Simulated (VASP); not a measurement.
A VASP calculation is set up with these files.

KPOINTS:
```
Automatic mesh
0
Gamma
8 8 8
0 0 0
```

INCAR:
```
ALGO = Normal
EDIFF = 1E-7
ENCUT = 480
GGA = PE
ISIF = 2
ISMEAR = 0
LASPH = .TRUE.
LCHARG = .FALSE.
LMAXMIX = 4
LREAL = .FALSE.
LWAVE = .FALSE.
NELM = 100
PREC = Accurate
SIGMA = 0.05
SYSTEM = ZnSe
```

### POSCAR
```
ZnSe
1.0
  0.0000000000   2.8671467973   2.8671467973
  2.8671467973   0.0000000000   2.8671467973
  2.8671467973   2.8671467973   0.0000000000
Zn Se
1 1
Cart
  0.0000000000   0.0000000000   0.0000000000
  1.4835733985   1.4335733987   1.4335733987
```

POTCAR, in this order: Zn Se (PBE.64 set). Program: vasp_std.

Task: Write an equivalent input for the unnamed code.

Result: One equivalent input (not run):
Unnamed-code input:
```yaml
crystal:
  lattice:
    - [0.0000000, 2.8671468, 2.8671468]
    - [2.8671468, 0.0000000, 2.8671468]
    - [2.8671468, 2.8671468, 0.0000000]
  atoms:
    - { symbol: Zn, position: [0.0000000, 0.0000000, 0.0000000] }
    - { symbol: Se, position: [0.2412805, 0.2587195, 0.2587195] }
kpoints:
  mp_grid: { grid: [8, 8, 8] }
hamiltonian:
  xc: pbe
  pseudopotentials: { kind: paw }
scf:
  occupations: { method: gaussian, width: 0.05 }
  max_iter: 100
output: { forces: true, stress: true, eigenvalues: true }
```
Limits of the translation: each code has its own PAW files, so the cut-off isn't converted (ENCUT is set for VASP's; basis.ecutwfc is left out, and the unnamed code then takes the one that its files recommend); the unnamed code stops its SCF on the density residual and VASP on the energy change (EDIFF).

The compound is ZnSe in the zinc blende structure. This cell was strained or had an atom moved on purpose.
